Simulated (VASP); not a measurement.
VASP runs on Mg3Cd (space group P6_3/mmc) share one base input (PBEsol GGA, plane waves, VASP's PBE PAW potentials (set 64)) and change the settings named in each case.

INCAR:
```
! general
SYSTEM  = Mg3Cd
PREC    = Accurate
ENCUT   = 300
LREAL   = .False.
LASPH   = .True.

! electronic loop
EDIFF   = 1E-6
NELM    = 100
ALGO    = Normal
LMAXMIX = 4

! smearing
ISMEAR  = 0
SIGMA   = 0.1

! functional
GGA     = PS

! ions
ISIF    = 2

! output
LWAVE   = .False.
LCHARG  = .False.
```

POSCAR:
```
Mg3Cd
6.3028990
  1.0000000000   0.0000000000   0.0000000000
 -0.5000000793   0.8660253004   0.0000000000
  0.0000000000   0.0000000000   0.8037384067
Cd Mg
2 6
Cart
 -0.0000005529   0.5773504890   0.2009346017
  0.5000004736   0.2886748115   0.6028038050
  0.4999999472   0.5767728501   0.2009346017
 -0.2495000661   0.7213990753   0.6028038050
  0.2504999868   0.1446262252   0.2009346017
 -0.0000000265   0.2892524503   0.6028038050
  0.7494999868   0.1446262252   0.2009346017
  0.2494999339   0.7213990753   0.6028038050
```

### KPOINTS
```
Automatic mesh
0
Gamma
4 4 5
0 0 0
```

POTCAR, in this order: Cd Mg (PBE.64 set). Program: vasp_std.

```tsv
change	E(σ→0) (eV/atom)	pressure (GPa)	−TS (eV)
base run	-1.6897	-1.16	-0.0134
GGA removed, POTCAR Cd Mg (LDA.64 set)	-1.8680	[?]	[?]
GGA_COMPAT = .FALSE., LNONCOLLINEAR = .TRUE., LSORBIT = .TRUE., MAGMOM = 0.0 0.0 0.0 0.0 0.0 0.0 0.0 0.0 0.0 0.0 0.0 0.0 0.0 0.0 0.0 0.0 0.0 0.0 0.0 0.0 0.0 0.0 0.0 0.0, program vasp_ncl	-1.6977	-1.19	-0.0131
KPOINTS 6×6×6 Γ-centred mesh	-1.6782	[?]	[?]
```

What belongs in the gaps?

- GGA removed, POTCAR Cd Mg (LDA.64 set), pressure (GPa): -3.30
- GGA removed, POTCAR Cd Mg (LDA.64 set), −TS (eV): -0.0128
- KPOINTS 6×6×6 Γ-centred mesh, pressure (GPa): -1.25
- KPOINTS 6×6×6 Γ-centred mesh, −TS (eV): -0.0184

Energies of different potentials or functionals have different zeros.  At 300 eV the pressure can carry a Pulay error. The 4×4×5 mesh is not converged for this metal: −TS moves far more with the mesh than with the functional or spin–orbit coupling, so its small changes between those rows hold for this mesh only.

Left out are runs that ran out of time, are held back, or changed the cell or the kind of run, fixed moments of cells without a moment, rows past the twelfth, gaps on odd meshes, pressures of charged cells and columns that move by less than the noise.

The structure comes from a measured Mg3Cd entry (P6_3/mmc) of the Crystallography Open Database, whose conditions weren't checked. The cell was not relaxed at this level, its lattice was scaled by up to 2.5 %.
